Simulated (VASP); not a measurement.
**Be3NF3: relaxation of cell and atoms with PBE**

Crystal: Be3NF3.

```
CELL_PARAMETERS angstrom
3.67630 0.00000 0.00000
0.00000 3.67630 0.00000
0.00000 0.00000 3.67630
ATOMIC_POSITIONS crystal
Be 0.00000 0.50000 0.50000
Be 0.50000 0.00000 0.50000
Be 0.50000 0.50000 0.00000
N 0.50000 0.50000 0.50000
F 0.50000 0.00000 0.00000
F 0.00000 0.50000 0.00000
F 0.00000 0.00000 0.50000
```

The cell comes from a database or a generator and needn't be the stable form of this composition.

```json
{"Program": "VASP 6.6.1", "Task": "relaxation of cell and atoms", "Functional": "PBE", "Potentials or basis": "VASP PAW PBE potentials, release 64 (Be, N, F)", "Cutoff": "600 eV", "k mesh": "6 × 6 × 6", "Occupations": "gaussian, width 0.02 eV", "Spin": "no spin polarisation", "Dipole correction": "no", "Further INCAR settings": "ALGO = Fast; EDIFF = 1e-06; IBRION = 2; EDIFFG = -0.005; NSW = 100; ISIF = 3"}
```

The pressure after relaxing is 0.1 GPa and the band gap on the k mesh is 6.54 eV, direct.

Final structure:
```
Be N F
1.0
     3.67630    0.00000    0.00000
     0.00000    3.67630    0.00000
     0.00000    0.00000    3.67630
Be N F
3 1 3
Direct
  0.00000 0.50000 0.50000
  0.50000 0.00000 0.50000
  0.50000 0.50000 0.00000
  0.50000 0.50000 0.50000
  0.50000 0.00000 0.00000
  0.00000 0.50000 0.00000
  0.00000 0.00000 0.50000
```

Levels at points of the mesh, in eV from the valence-band top:
```csv
k point,band 12,band 13,band 14,band 15,band 16,band 17,band 18,band 19,band 20
"(0.00, 0.00, 0.00)",-3.85,-3.85,-0.96,-0.96,-0.96,6.69,8.44,8.44,13.10
"(0.50, 0.00, 0.00)",-4.04,-4.04,-2.15,-1.61,-1.61,9.40,10.08,10.73,12.03
"(0.50, 0.50, 0.00)",-4.58,-3.42,-2.55,-0.82,-0.82,7.57,10.26,10.26,11.56
"(0.50, 0.50, 0.50)",-3.36,-3.36,0.00,0.00,0.00,6.54,6.54,6.54,10.75
```

Wall time 29 s on 1 thread of Intel(R) Xeon(R) Platinum 8488C (Sapphire Rapids), on a shared host, peak memory 0.16 GiB.

Caveat: the relaxation stopped at its first step, so nothing moved. A k mesh can miss the band edges.
